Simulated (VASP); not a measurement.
# HfNbSe4 (I4/mmm) in VASP: single point with PBE

Aim: the single point of HfNbSe4 with PBE.

Everything below comes from runs of VASP 6.6.1. Logs are shortened: lines on timing, memory, paths and dates and some standing lists are left out, and cuts for length are marked.

### 1 The cell of the first run

Symmetry: I4/mmm, No. 139, tetragonal system. The conventional cell has a = 6.186 Å, b = 6.186 Å, c = 8.186 Å, α = 90.00°, β = 90.00°, γ = 90.00°. Hf (site symmetry 4/mmm) has 2 Se at 1.95 Å as nearest neighbours. Nb (site symmetry 4/mmm) is surrounded by 2 Se at 2.14 Å. Around Se (site symmetry -4m2) lie 4 Se at 3.09 Å. Se (site symmetry 4mm) is surrounded by 1 Hf at 1.95 Å and 1 Nb at 2.14 Å.

The cell was built by a generator and needn't be a form met in nature.

### 2 Single point, PBE, collinear spin, twin_end start (random cell by space group and Wyckoff sites (I4/mmm, No. 139))

INCAR

```
SYSTEM = HfNbSe4
PREC = Accurate
ENCUT = 520
EDIFF = 1E-6
ISMEAR = 0
SIGMA = 0.1
LREAL = .False.
LASPH = .True.
NELM = 150
ALGO = Normal
ISIF = 2
LWAVE = .False.
LCHARG = .False.
ISPIN = 2
MAGMOM = 0.02 0.51 -0.04 -0.04 -0.01 -0.01
LORBIT = 11
LMAXMIX = 4
GGA = PE
NBANDS = 36
```

KPOINTS

```
regular mesh
0
Gamma
  4 4 4
  0 0 0
```

POSCAR

```
HfNbSe4
1.0
   -3.0927577200      3.0927577200      4.0932011800
    3.0927577200     -3.0927577200      4.0932011800
    3.0927577200      3.0927577200     -4.0932011800
Hf Nb Se
1 1 4
Direct
    0.0000000000      0.0000000000      0.0000000000
    0.5000000000      0.5000000000      0.0000000000
    0.2500000000      0.7500000000      0.5000000000
    0.7500000000      0.2500000000      0.5000000000
    0.2387148000      0.2387148000      0.0000000000
    0.7612852000      0.7612852000      0.0000000000
```

Potentials or basis: VASP PAW PBE potentials, release 64 (Hf_pv, Nb_sv, Se).

Run with:

```
cat potpaw_PBE.64/Hf_pv/POTCAR potpaw_PBE.64/Nb_sv/POTCAR potpaw_PBE.64/Se/POTCAR > POTCAR
mpirun -np 1 vasp_std > vasp.out
```

OUTCAR:

```text
SYSTEM = HfNbSe4
   PREC = Accurate
   ENCUT = 520
   EDIFF = 1E-6
   ISMEAR = 0
   LREAL = .False.
   LASPH = .True.
   NELM = 150
   ISIF = 2
   ISPIN = 2
   LORBIT = 11
   GGA = PE

 ion  position               nearest neighbor table
   1  0.000  0.000  0.000-   5 1.95   6 1.95
   2  0.500  0.500  0.000-   5 2.14   6 2.14
   3  0.250  0.750  0.500-
   4  0.750  0.250  0.500-
   5  0.239  0.239  0.000-   1 1.95   2 2.14
   6  0.761  0.761  0.000-   1 1.95   2 2.14

  LATTYP: Found a body centered tetragonal cell.
 ALAT       =     6.1855154400
 C/A-ratio  =     1.3234794156

  Lattice vectors:

 A1 = (  -3.0927577200,   3.0927577200,   4.0932011800)
 A2 = (   3.0927577200,  -3.0927577200,   4.0932011800)
 A3 = (   3.0927577200,   3.0927577200,  -4.0932011800)

Analysis of symmetry for initial positions (statically):
=====================================================================
 Subroutine PRICEL returns:
 Original cell was already a primitive cell.

 Routine SETGRP: Setting up the symmetry group for a
 body centered tetragonal supercell.

 Subroutine GETGRP returns: Found 16 space group operations
 (whereof 16 operations were pure point group operations)
 out of a pool of 16 trial point group operations.

The static configuration has the point symmetry D_4h.

Analysis of symmetry for dynamics (positions and initial velocities):
=====================================================================
 Subroutine PRICEL returns:
 Original cell was already a primitive cell.

 Routine SETGRP: Setting up the symmetry group for a
 body centered tetragonal supercell.

 Subroutine GETGRP returns: Found 16 space group operations
 (whereof 16 operations were pure point group operations)
 out of a pool of 16 trial point group operations.

The dynamic configuration has the point symmetry D_4h.

Analysis of structural, dynamic, and magnetic symmetry:
=====================================================================
 Subroutine PRICEL returns:
 Original cell was already a primitive cell.

 Routine SETGRP: Setting up the symmetry group for a
 body centered tetragonal supercell.

 Subroutine GETGRP returns: Found 16 space group operations
 (whereof 16 operations were pure point group operations)
 out of a pool of 16 trial point group operations.

The overall configuration has the point symmetry D_4h.

 Subroutine INISYM returns: Found 16 space group operations
 (whereof 16 operations are pure point group operations),
 and found     1 'primitive' translations

----------------------------------------------------------------------------------------

                                     Primitive cell

  volume of cell :     156.6083

  direct lattice vectors                    reciprocal lattice vectors
    -3.092757720  3.092757720  4.093201180     0.000000000  0.161668015  0.122153781
     3.092757720 -3.092757720  4.093201180     0.161668015  0.000000000  0.122153781
     3.092757720  3.092757720 -4.093201180     0.161668015  0.161668015  0.000000000

  length of vectors
     5.990375325  5.990375325  5.990375325     0.202627967  0.202627967  0.228633099

  position of ions in fractional coordinates (direct lattice)
     0.000000000  0.000000000  0.000000000
     0.500000000  0.500000000  0.000000000
     0.250000000  0.750000000  0.500000000
     0.750000000  0.250000000  0.500000000
     0.238714800  0.238714800  0.000000000
     0.761285200  0.761285200  0.000000000

  ion indices of the primitive-cell ions
   primitive index   ion index
                 1           1
                 2           2
                 3           3
                 4           4
                 5           5
                 6           6

----------------------------------------------------------------------------------------

 KPOINTS: regular mesh
[... 31 lines left out ...]
  0.500000  0.500000 -0.000000      2.000000
  0.250000  0.250000  0.250000      2.000000
 -0.250000  0.250000  0.250000      4.000000
  0.500000  0.500000  0.250000      4.000000
 -0.250000  0.500000  0.250000      8.000000
 -0.250000 -0.250000  0.250000      2.000000
  0.500000  0.500000  0.500000      1.000000
   k-points           NKPTS =     13   k-points in BZ     NKDIM =     13   number of bands    NBANDS=     36
   number of dos      NEDOS =    301   number of ions     NIONS =      6
   total plane-waves  NPLWV = 110592
   dimension x,y,z NGX =    48 NGY =   48 NGZ =   48
   dimension x,y,z NGXF=    96 NGYF=   96 NGZF=   96
   ions per type =               1   1   4
   NGX,Y,Z   is equivalent  to a cutoff of  13.32, 13.32, 13.32 a.u.
   NGXF,Y,Z  is equivalent  to a cutoff of  26.64, 26.64, 26.64 a.u.
 SYSTEM =  HfNbSe4
   PREC   = accura    normal or accurate (medium, high low for compatibility)
   ISTART =      0    job   : 0-new  1-cont  2-samecut
   ICHARG =      2    charge: 1-file 2-atom 10-const
   ISPIN  =      2    spin polarized calculation?
   LNONCOLLINEAR =      F non collinear calculations
   LSORBIT =      F    spin-orbit coupling
   LASPH  =      T    aspherical Exc in radial PAW
   ENCUT  =  520.0 eV  38.22 Ry    6.18 a.u.  11.14 11.14 11.14*2*pi/ulx,y,z
   NELM   =    150;   NELMIN=  2; NELMDL= -5     # of ELM steps
   EDIFF  = 0.1E-05   stopping-criterion for ELM
   LREAL  =      F    real-space projection
   EDIFFG = 0.1E-04   stopping-criterion for IOM
   NSW    =      0    number of steps for IOM
   IBRION =     -1    ionic relax: 0-MD 1-quasi-New 2-CG
   NFREE  =      0    steps in history (QN), initial steepest desc. (CG)
   ISIF   =      2    stress and relaxation
   ISYM   =      2    0-nonsym 1-usesym 2-fastsym
   POTIM  = 0.5000    time-step for ionic-motion
   TEBEG  =    0.0;   TEEND  =   0.0 temperature during run
   PSTRESS=    0.0 pullay stress
   NELECT =      47.0000    total number of electrons
   NUPDOWN=      -1.0000    fix difference up-down
   EMIN   =  10.00;   EMAX   =-10.00  energy-range for DOS
   EFERMI =   0.00;   METHOD = LEGACY
   ISMEAR =     0;   SIGMA  =   0.10  broadening in eV -4-tet -1-fermi 0-gaus
   EFERMI_NEDOS =   21; number of points for ismear=-14 and -15
   IALGO  =     38    algorithm
   IMIX   =      4    mixing-type and parameters
     AMIX     =   0.40;   BMIX     =  1.00
     AMIX_MAG =   1.60;   BMIX_MAG =  1.00
  volume/ion in A,a.u.               =      26.10       176.14
  Fermi-wavevector in a.u.,A,eV,Ry     =   1.096064  2.071260 16.345438  1.201356
  Thomas-Fermi vector in A             =   2.232399
   LORBIT       =     11    0 simple, 1 ext, 2 COOP (PROOUT), +10 PAW based schemes
   GGA     = PE    functional components
   LHFCALC =     F    Hartree Fock is set to
   AEXX    =    0.0000 exact exchange contribution
   IVDW    =     0    specifies the selected vdW correction
   LEPSILON=     F    determine dielectric tensor
   LRPA    =     F    only Hartree local field effects (RPA)
 spin polarized calculation
 Gauss-broadening in eV      SIGMA  =   0.10
  energy-cutoff  :      520.00
  volume of cell :      156.61
 maximum number of plane-waves:      4239
 NGX is ok and might be reduce to    48
   NGX = 23   NGY = 23   NGZ = 23

 number of electron      46.9999998 magnetization       0.0004769

 number of electron      46.9999998 magnetization      -0.0002669

 Free energy of the ion-electron system (eV)
  ---------------------------------------------------
  ext. energy  EPLUGINS =         0.00000000
  ---------------------------------------------------
  free energy    TOTEN  =       -19.73992275 eV

  energy without entropy =      -19.69821166  energy(sigma->0) =      -19.71906721

 E-fermi :   4.0287     XC(G=0):  -9.4477

 val. band max:        4.0270073934   @ k =  -0.2500   0.2500   0.2500
 cond. band min:       4.0528311037   @ k =  -0.2500   0.2500   0.2500
 fundamental gap:      0.0258237103
 Fermi energy:         4.0286982120

 spin component 1

 k-point     1 :       0.0000    0.0000    0.0000
  band No.  band energies     occupation
      1     -51.2966      1.00000
      2     -28.4255      1.00000
      3     -27.8294      1.00000
      4     -27.4319      1.00000
      5     -27.4319      1.00000
      6     -27.0422      1.00000
[... 483 lines left out ...]
     34       9.2116      0.00000
     35       9.5826      0.00000
 Fermi energy:         4.0286982120

 spin component 2

 k-point     1 :       0.0000    0.0000    0.0000
  band No.  band energies     occupation
      1     -51.2969      1.00000
      2     -28.4255      1.00000
      3     -27.8295      1.00000
      4     -27.4323      1.00000
      5     -27.4323      1.00000
      6     -27.0422      1.00000
[... 483 lines left out ...]
     34       9.2116      0.00000
     35       9.5825      0.00000
 [bands above 35 left out]

------------------------ aborting loop because EDIFF is reached ----------------------------------------

  FORCE on cell =-STRESS in cart. coord.  units (eV):
  Direction    XX          YY          ZZ          XY          YZ          ZX
  --------------------------------------------------------------------------------------
  -------------------------------------------------------------------------------------
  Total       -3.4868641     -3.4868641    103.9638508      0.0000000     -0.0000000      0.0000000
  in kB      -35.6722684    -35.6722684   1063.5993385      0.0000000     -0.0000000      0.0000000
  external PRESSURE =     330.7516006 kB  Pullay stress =       0.0000000 kB

 VOLUME and BASIS-vectors are now :
 -----------------------------------------------------------------------------
  energy-cutoff  :      520.00
  volume of cell :      156.61
      direct lattice vectors                 reciprocal lattice vectors
    -3.092757720  3.092757720  4.093201180     0.000000000  0.161668015  0.122153781
     3.092757720 -3.092757720  4.093201180     0.161668015  0.000000000  0.122153781
     3.092757720  3.092757720 -4.093201180     0.161668015  0.161668015  0.000000000

 POSITION                                       TOTAL-FORCE (eV/Angst)
 -----------------------------------------------------------------------------------
      0.00000      0.00000      0.00000        -0.000000     -0.000000     -0.000000
      0.00000      0.00000      4.09320        -0.000000     -0.000000     -0.000000
      3.09276      0.00000      2.04660        -0.000000     -0.000000     -0.000000
      0.00000      3.09276      2.04660        -0.000000     -0.000000     -0.000000
      0.00000      0.00000      1.95422         0.000000      0.000000     11.502775
      0.00000      0.00000      6.23219        -0.000000     -0.000000    -11.502775
 -----------------------------------------------------------------------------------
    total drift:                                0.000000     -0.000000      0.000000

  FREE ENERGIE OF THE ION-ELECTRON SYSTEM (eV)
  ---------------------------------------------------
  free  energy   TOTEN  =       -19.7399227544 eV

  energy  without entropy=      -19.6982116607  energy(sigma->0) =      -19.71906721

 total charge

# of ion       s       p       d       tot
------------------------------------------
    1        0.385   6.797   2.436   9.618
    2        2.152   6.013   2.785  10.951
    3        1.515   2.125   0.018   3.658
    4        1.515   2.125   0.018   3.658
    5        1.544   2.573   0.196   4.313
    6        1.544   2.573   0.196   4.313
--------------------------------------------------
tot          8.654  22.207   5.649  36.510

 magnetization (x)

# of ion       s       p       d       tot
------------------------------------------
    1       -0.000   0.000  -0.000  -0.000
    2       -0.000  -0.000  -0.001  -0.001
    3        0.000  -0.000  -0.000  -0.000
    4        0.000  -0.000  -0.000  -0.000
    5        0.000   0.000  -0.000   0.000
    6        0.000   0.000  -0.000   0.000
--------------------------------------------------
tot          0.000   0.000  -0.001  -0.001
```

Wall time 4.3 min (1 thread of Intel Xeon Platinum 8488C (Sapphire Rapids), shared host); peak memory 0.47 GiB.

Results:

| Quantity | Value |
| --- | --- |
| Free energy | -19.7399 eV |
| Pressure | 33.1 GPa |
| Largest force | 11.503 eV/Å |
| Band gap on the k mesh | none (metal or under the smearing width) |
| Net moment | 0.00 μB per cell |
| Valence electrons inside the program's atomic spheres | Hf 9.62; Nb 10.95; Se 3.66, 4.31 |

Forces on the atoms (eV/Å):
```
Hf    0.000   0.000   0.000
Nb    0.000   0.000   0.000
Se    0.000   0.000   0.000
Se    0.000   0.000   0.000
Se    0.000   0.000  11.503
Se    0.000   0.000 -11.503
```

Caveat: the pressure on the cell as given is tens of GPa; forces of over 1 eV/Å show positions far from the minimum, so gaps and moduli don't describe the material at rest.
